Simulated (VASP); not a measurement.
# HfBr3 (Fm-3m) in VASP: further runs

HfBr3 is run at these levels: PBE; tasks: single point, relaxation of cell and atoms.

Everything below comes from runs of VASP 6.6.1. Logs are shortened: lines on timing, memory, paths and dates and some standing lists are left out, and cuts for length are marked.

### 1 The cell of the first run

Symmetry: Fm-3m, No. 225, cubic system. Conventional cell: a = 7.092 Å, b = 7.092 Å, c = 7.092 Å, α = 90.00°, β = 90.00°, γ = 90.00°. Hf (site symmetry m-3m) has 14 Br at 3.07 to 3.55 Å within 4.0 Å. Within 4.0 Å of Br (site symmetry m-3m) lie 8 Br at 3.07 Å and 6 Hf at 3.55 Å. Within 4.0 Å of Br (site symmetry -43m) lie 10 Br at 3.07 to 3.55 Å and 4 Hf at 3.07 Å.

The cell was generated, and may not be a known phase.

### 2 Single point, PBE

INCAR

```
SYSTEM = HfBr3
ALGO = Normal
EDIFF = 1E-6
ENCUT = 500
GGA = PE
GGA_COMPAT = .FALSE.
ISIF = 2
ISMEAR = 0
LASPH = .TRUE.
LCHARG = .TRUE.
LELF = .TRUE.
LREAL = .FALSE.
LVHAR = .TRUE.
LWAVE = .FALSE.
NBANDS = 24
NELM = 120
PREC = Accurate
SIGMA = 0.1
```

KPOINTS

```
k-points
0
G
  12 12 12
  0 0 0
```

POSCAR

```
HfBr3
1.0
    0.0000000000      3.5461786043      3.5461786043
    3.5461786043      0.0000000000      3.5461786043
    3.5461786043      3.5461786043      0.0000000000
Hf Br
1 3
Direct
    0.5000000000      0.5000000000      0.5000000000
    0.0000000000      0.0000000000      0.0000000000
    0.7500000000      0.7500000000      0.7500000000
    0.2500000000      0.2500000000      0.2500000000
```

Potentials or basis: VASP PAW PBE potentials, release 64 (Hf_pv, Br).

Command:

```bash
> cat potpaw_PBE.64/Hf_pv/POTCAR potpaw_PBE.64/Br/POTCAR > POTCAR
> mpirun -np 1 vasp_std > vasp.out
```

OUTCAR:

```text
SYSTEM = HfBr3
   EDIFF = 1E-6
   ENCUT = 500
   GGA = PE
   ISIF = 2
   ISMEAR = 0
   LASPH = .TRUE.
   LREAL = .FALSE.
   NELM = 120
   PREC = Accurate

 ion  position               nearest neighbor table
   1  0.500  0.500  0.500-   4 3.07   4 3.07   4 3.07   3 3.07   4 3.07   3 3.07   3 3.07   3 3.07

   2  0.000  0.000  0.000-
   3  0.750  0.750  0.750-   1 3.07   1 3.07   1 3.07   1 3.07
   4  0.250  0.250  0.250-   1 3.07   1 3.07   1 3.07   1 3.07

  LATTYP: Found a face centered cubic cell.
 ALAT       =     7.0923572086

  Lattice vectors:

 A1 = (   0.0000000000,   3.5461786043,   3.5461786043)
 A2 = (   3.5461786043,   0.0000000000,   3.5461786043)
 A3 = (   3.5461786043,   3.5461786043,   0.0000000000)

Analysis of symmetry for initial positions (statically):
=====================================================================
 Subroutine PRICEL returns:
 Original cell was already a primitive cell.

 Routine SETGRP: Setting up the symmetry group for a
 face centered cubic supercell.

 Subroutine GETGRP returns: Found 48 space group operations
 (whereof 48 operations were pure point group operations)
 out of a pool of 48 trial point group operations.

The static configuration has the point symmetry O_h .

Analysis of symmetry for dynamics (positions and initial velocities):
=====================================================================
 Subroutine PRICEL returns:
 Original cell was already a primitive cell.

 Routine SETGRP: Setting up the symmetry group for a
 face centered cubic supercell.

 Subroutine GETGRP returns: Found 48 space group operations
 (whereof 48 operations were pure point group operations)
 out of a pool of 48 trial point group operations.

The dynamic configuration has the point symmetry O_h .

 Subroutine INISYM returns: Found 48 space group operations
 (whereof 48 operations are pure point group operations),
 and found     1 'primitive' translations

----------------------------------------------------------------------------------------

                                     Primitive cell

  volume of cell :      89.1891

  direct lattice vectors                    reciprocal lattice vectors
     0.000000000  3.546178604  3.546178604    -0.140996846  0.140996846  0.140996846
     3.546178604  0.000000000  3.546178604     0.140996846 -0.140996846  0.140996846
     3.546178604  3.546178604  0.000000000     0.140996846  0.140996846 -0.140996846

  length of vectors
     5.015053877  5.015053877  5.015053877     0.244213702  0.244213702  0.244213702

  position of ions in fractional coordinates (direct lattice)
     0.500000000  0.500000000  0.500000000
     0.000000000  0.000000000  0.000000000
     0.750000000  0.750000000  0.750000000
     0.250000000  0.250000000  0.250000000

  ion indices of the primitive-cell ions
   primitive index   ion index
                 1           1
                 2           2
                 3           3
                 4           4

----------------------------------------------------------------------------------------

 KPOINTS: k-points

Automatic generation of k-mesh.
 Grid dimensions read from file:
 generate k-points for:   12   12   12

 Generating k-lattice:

  Cartesian coordinates                     Fractional coordinates (reciprocal lattice)
    -0.011749737  0.011749737  0.011749737     0.083333333  0.000000000  0.000000000
     0.011749737 -0.011749737  0.011749737     0.000000000  0.083333333  0.000000000
     0.011749737  0.011749737 -0.011749737     0.000000000  0.000000000  0.083333333

  Length of vectors
     0.020351142  0.020351142  0.020351142

  Shift w.r.t. Gamma in fractional coordinates (k-lattice)
     0.000000000  0.000000000  0.000000000

 Subroutine IBZKPT returns following result:
 ===========================================

 Found     72 irreducible k-points:

 Following reciprocal coordinates:
            Coordinates               Weight
  0.000000  0.000000  0.000000      1.000000
  0.083333  0.000000  0.000000      8.000000
  0.166667  0.000000  0.000000      8.000000
  0.250000  0.000000  0.000000      8.000000
  0.333333  0.000000  0.000000      8.000000
  0.416667  0.000000  0.000000      8.000000
[... 16 lines left out ...]
  0.500000  0.166667  0.000000     24.000000
 -0.416667  0.166667  0.000000     24.000000
 [... further k-points ...]
   k-points           NKPTS =     72   k-points in BZ     NKDIM =     72   number of bands    NBANDS=     24
   number of dos      NEDOS =    301   number of ions     NIONS =      4
   total plane-waves  NPLWV =  64000
   dimension x,y,z NGX =    40 NGY =   40 NGZ =   40
   dimension x,y,z NGXF=    80 NGYF=   80 NGZF=   80
   ions per type =               1   3
   NGX,Y,Z   is equivalent  to a cutoff of  13.26, 13.26, 13.26 a.u.
   NGXF,Y,Z  is equivalent  to a cutoff of  26.52, 26.52, 26.52 a.u.
 SYSTEM =  HfBr3
   PREC   = accura    normal or accurate (medium, high low for compatibility)
   ISTART =      0    job   : 0-new  1-cont  2-samecut
   ICHARG =      2    charge: 1-file 2-atom 10-const
   ISPIN  =      1    spin polarized calculation?
   LNONCOLLINEAR =      F non collinear calculations
   LSORBIT =      F    spin-orbit coupling
   LASPH  =      T    aspherical Exc in radial PAW
   ENCUT  =  500.0 eV  36.75 Ry    6.06 a.u.   9.14  9.14  9.14*2*pi/ulx,y,z
   NELM   =    120;   NELMIN=  2; NELMDL= -5     # of ELM steps
   EDIFF  = 0.1E-05   stopping-criterion for ELM
   LREAL  =      F    real-space projection
   EDIFFG = 0.1E-04   stopping-criterion for IOM
   NSW    =      0    number of steps for IOM
   IBRION =     -1    ionic relax: 0-MD 1-quasi-New 2-CG
   NFREE  =      0    steps in history (QN), initial steepest desc. (CG)
   ISIF   =      2    stress and relaxation
   ISYM   =      2    0-nonsym 1-usesym 2-fastsym
   POTIM  = 0.5000    time-step for ionic-motion
   TEBEG  =    0.0;   TEEND  =   0.0 temperature during run
   PSTRESS=    0.0 pullay stress
   NELECT =      31.0000    total number of electrons
   NUPDOWN=      -1.0000    fix difference up-down
   EMIN   =  10.00;   EMAX   =-10.00  energy-range for DOS
   EFERMI =   0.00;   METHOD = LEGACY
   ISMEAR =     0;   SIGMA  =   0.10  broadening in eV -4-tet -1-fermi 0-gaus
   EFERMI_NEDOS =   21; number of points for ismear=-14 and -15
   IALGO  =     38    algorithm
   IMIX   =      4    mixing-type and parameters
     AMIX     =   0.40;   BMIX     =  1.00
     AMIX_MAG =   1.60;   BMIX_MAG =  1.00
  volume/ion in A,a.u.               =      22.30       150.47
  Fermi-wavevector in a.u.,A,eV,Ry     =   1.151043  2.175155 18.026351  1.324899
  Thomas-Fermi vector in A             =   2.287703
   LORBIT       =      0    0 simple, 1 ext, 2 COOP (PROOUT), +10 PAW based schemes
   GGA     = PE    functional components
   LHFCALC =     F    Hartree Fock is set to
   AEXX    =    0.0000 exact exchange contribution
   IVDW    =     0    specifies the selected vdW correction
   LEPSILON=     F    determine dielectric tensor
   LRPA    =     F    only Hartree local field effects (RPA)
 non-spin polarized calculation
 Gauss-broadening in eV      SIGMA  =   0.10
  energy-cutoff  :      500.00
  volume of cell :       89.19
 maximum number of plane-waves:      2285
 NGX is ok and might be reduce to    40
   NGX = 19   NGY = 19   NGZ = 19

 number of electron      31.0000002 magnetization

 Free energy of the ion-electron system (eV)
  ---------------------------------------------------
  ext. energy  EPLUGINS =         0.00000000
  ---------------------------------------------------
  free energy    TOTEN  =       -15.72592735 eV

  energy without entropy =      -15.70869428  energy(sigma->0) =      -15.71731081

 E-fermi :   6.0079     XC(G=0): -10.4005

 val. band max:        5.9894524765   @ k =  -0.2500   0.0833   0.0000
 cond. band min:       6.0092133498   @ k =  -0.1667   0.2500   0.0833
 fundamental gap:      0.0197608733
 Fermi energy:         6.0078862903

 k-point     1 :       0.0000    0.0000    0.0000
  band No.  band energies     occupation
      1     -27.3449      2.00000
      2     -27.3449      2.00000
      3     -27.3449      2.00000
      4     -12.0142      2.00000
      5     -10.2290      2.00000
      6      -8.7902      2.00000
[... 16 lines left out ...]
     23      12.0338      0.00000
     24      12.0338      0.00000

 k-point     2 :       0.0833    0.0000    0.0000
  band No.  band energies     occupation
      1     -27.3453      2.00000
      2     -27.3450      2.00000
      3     -27.3450      2.00000
      4     -11.9781      2.00000
      5     -10.2512      2.00000
      6      -8.8253      2.00000
[... 16 lines left out ...]
     23      11.8166      0.00000
     24      11.8166      0.00000

 k-point     3 :       0.1667    0.0000    0.0000
  band No.  band energies     occupation
      1     -27.3464      2.00000
      2     -27.3451      2.00000
      3     -27.3451      2.00000
      4     -11.8727      2.00000
      5     -10.3157      2.00000
      6      -8.9240      2.00000
[... 16 lines left out ...]
     23      11.4352      0.00000
     24      11.4352      0.00000

 k-point     4 :       0.2500    0.0000    0.0000
  band No.  band energies     occupation
      1     -27.3478      2.00000
      2     -27.3453      2.00000
      3     -27.3453      2.00000
      4     -11.7066      2.00000
      5     -10.4194      2.00000
      6      -9.0644      2.00000
[... 16 lines left out ...]
     23      11.0577      0.00000
     24      11.5420      0.00000

 k-point     5 :       0.3333    0.0000    0.0000
  band No.  band energies     occupation
      1     -27.3492      2.00000
      2     -27.3455      2.00000
      3     -27.3455      2.00000
      4     -11.4947      2.00000
      5     -10.5623      2.00000
      6      -9.2093      2.00000
[... 451 lines left out ...]
 k-point    22 :       0.4167    0.1667    0.0000
  band No.  band energies     occupation
      1     -27.3495      2.00000
      2     -27.3462      2.00000
      3     -27.3459      2.00000
      4     -11.3218      2.00000
      5     -10.6224      2.00000
      6      -9.3803      2.00000
[... 16 lines left out ...]
     23      11.3149      0.00000
     24      12.6637      0.00000

 k-point    23 :       0.5000    0.1667    0.0000
  band No.  band energies     occupation
      1     -27.3501      2.00000
      2     -27.3466      2.00000
      3     -27.3459      2.00000
      4     -11.1065      2.00000
      5     -10.7835      2.00000
      6      -9.4720      2.00000
[... 16 lines left out ...]
     23      11.0430      0.00000
     24      12.5026      0.00000

 k-point    24 :      -0.4167    0.1667    0.0000
  band No.  band energies     occupation
      1     -27.3501      2.00000
      2     -27.3467      2.00000
      3     -27.3458      2.00000
      4     -11.0462      2.00000
      5     -10.8378      2.00000
      6      -9.4834      2.00000
[... 16 lines left out ...]
     23      11.4219      0.00000
     24      12.3445      0.00000

 [... further k-points ...]
[... 5 lines left out ...]
  --------------------------------------------------------------------------------------
  -------------------------------------------------------------------------------------
  Total       -0.1465486     -0.1465486     -0.1465486      0.0000000      0.0000000      0.0000000
  in kB       -2.6325727     -2.6325727     -2.6325727      0.0000000      0.0000000      0.0000000
  external PRESSURE =      -2.6325727 kB  Pullay stress =       0.0000000 kB

 VOLUME and BASIS-vectors are now :
 -----------------------------------------------------------------------------
  energy-cutoff  :      500.00
  volume of cell :       89.19
      direct lattice vectors                 reciprocal lattice vectors
     0.000000000  3.546178604  3.546178604    -0.140996846  0.140996846  0.140996846
     3.546178604  0.000000000  3.546178604     0.140996846 -0.140996846  0.140996846
     3.546178604  3.546178604  0.000000000     0.140996846  0.140996846 -0.140996846

 POSITION                                       TOTAL-FORCE (eV/Angst)
 -----------------------------------------------------------------------------------
      3.54618      3.54618      3.54618         0.000000      0.000000      0.000000
      0.00000      0.00000      0.00000         0.000000      0.000000      0.000000
      5.31927      5.31927      5.31927        -0.000000     -0.000000     -0.000000
      1.77309      1.77309      1.77309         0.000000      0.000000      0.000000
 -----------------------------------------------------------------------------------
    total drift:                               -0.000000      0.000000      0.000000

  FREE ENERGIE OF THE ION-ELECTRON SYSTEM (eV)
  ---------------------------------------------------
  free  energy   TOTEN  =       -15.7259273483 eV

  energy  without entropy=      -15.7086942751  energy(sigma->0) =      -15.71731081
```

Wall time 3 min (1 thread of Intel Xeon (Emerald Rapids), shared host); peak memory 0.32 GiB.

What came out:

- Free energy: -15.7259 eV
- Pressure: -0.3 GPa
- Band gap on the k mesh: zero (an odd number of electrons rules out a gap without spin polarisation)

Levels at points of the mesh, in eV from the Fermi level:
```
           k point  band 11  band 12  band 13  band 14  band 15  band 16  band 17  band 18  band 19  band 20
(0.00, 0.00, 0.00)    -5.17    -5.17    -2.84    -2.84    -2.84    -0.87    -0.87    -0.08     2.06     2.06
(0.50, 0.00, 0.00)    -5.19    -4.59    -2.85    -2.85    -2.10     0.48     0.85     0.85     1.87     1.87
(0.50, 0.50, 0.00)    -4.13    -3.69    -3.28    -1.81    -1.81    -0.66    -0.13     0.21     0.96     0.96
```

Caveat: spin-orbit coupling is left out, which moves the levels of the heavy elements; an odd number of electrons without spin polarisation forces a metal; a magnetic or distorted state may lie lower.

### 3 Relaxation of cell and atoms, PBE

This run uses another cell than the first one, of 33.41 Å³/atom.

INCAR

```
SYSTEM = HfBr3
PREC = Accurate
ENCUT = 500
EDIFF = 1E-7
ISMEAR = 0
SIGMA = 0.1
LREAL = .False.
LASPH = .True.
NELM = 120
ALGO = Normal
ISIF = 3
LWAVE = .False.
LCHARG = .False.
GGA = PE
IBRION = 2
NSW = 90
EDIFFG = -0.04
GGA_COMPAT = .False.
NELMIN = 4
```

KPOINTS

```
regular mesh
0
Gamma
  4 4 4
  0 0 0
```

POSCAR

```
HfBr3
1.0
    0.0000000000      4.0577315700      4.0577315700
    4.0577315700      0.0000000000      4.0577315700
    4.0577315700      4.0577315700      0.0000000000
Hf Br
1 3
Direct
    0.5000000000      0.5000000000      0.5000000000
    0.0000000000      0.0000000000      0.0000000000
    0.7500000000      0.7500000000      0.7500000000
    0.2500000000      0.2500000000      0.2500000000
```

Potentials or basis: VASP PAW PBE potentials, release 64 (Hf_pv, Br).

Command:

```bash
> cat potpaw_PBE.64/Hf_pv/POTCAR potpaw_PBE.64/Br/POTCAR > POTCAR
> mpirun -np 1 vasp_std > vasp.out
```

Run time: 3.1 min. Hardware: 1 thread of Intel Xeon 8481C, shared host; peak memory 0.27 GiB.

Results (log left out):

- Free energy: -15.7156 eV
- Relaxed volume: 22.20 Å³/atom
- Relaxed cell: a = 5.007 Å, b = 5.007 Å, c = 5.007 Å, α = 60.00°, β = 60.00°, γ = 60.00°
- Space group after relaxing (to 0.1 Å): Fm-3m (No. 225)
- Energy gained by relaxing: 498.1 meV/atom
- Ionic steps: 4
- Pressure after relaxing: 0.1 GPa
- Band gap on the k mesh: zero (an odd number of electrons rules out a gap without spin polarisation)

The path:
| step | energy change (eV) | largest force (eV/Å) | pressure (GPa) | volume (Å³) |
| --- | --- | --- | --- | --- |
| 1 | 0.0000 | 0.0000 | -9.62 | 133.62 |
| 2 | -1.8299 | 0.0000 | -4.95 | 98.47 |
| 3 | -1.9903 | 0.0000 | -0.64 | 89.89 |
| 4 | -1.9922 | 0.0000 | 0.10 | 88.78 |

Final structure:
```
CELL_PARAMETERS angstrom
0.00000 3.54077 3.54077
3.54077 0.00000 3.54077
3.54077 3.54077 0.00000
ATOMIC_POSITIONS crystal
Hf 0.50000 0.50000 0.50000
Br 0.00000 0.00000 0.00000
Br 0.75000 0.75000 0.75000
Br 0.25000 0.25000 0.25000
```

Levels at points of the mesh, in eV from the Fermi level:
| k point | band 11 | band 12 | band 13 | band 14 | band 15 | band 16 | band 17 | band 18 | band 19 |
| --- | --- | --- | --- | --- | --- | --- | --- | --- | --- |
| (0.00, 0.00, 0.00) | -5.25 | -5.25 | -2.90 | -2.90 | -2.90 | -0.93 | -0.93 | -0.11 | 2.03 |
| (0.50, 0.00, 0.00) | -5.26 | -4.65 | -2.92 | -2.92 | -2.16 | 0.44 | 0.80 | 0.80 | 1.84 |
| (0.50, 0.50, 0.00) | -4.20 | -3.76 | -3.34 | -1.87 | -1.87 | -0.71 | -0.19 | 0.17 | 0.92 |

Caveat: the volume moved by over 15 % at a fixed basis, so the end points are rough; spin-orbit coupling is left out, which moves the levels of the heavy elements; an odd number of electrons without spin polarisation forces a metal; a magnetic or distorted state may lie lower.

(Part 1 of 2 ends here.)

The gap in the log of VASP goes by the Fermi energy; the results here count the filled bands.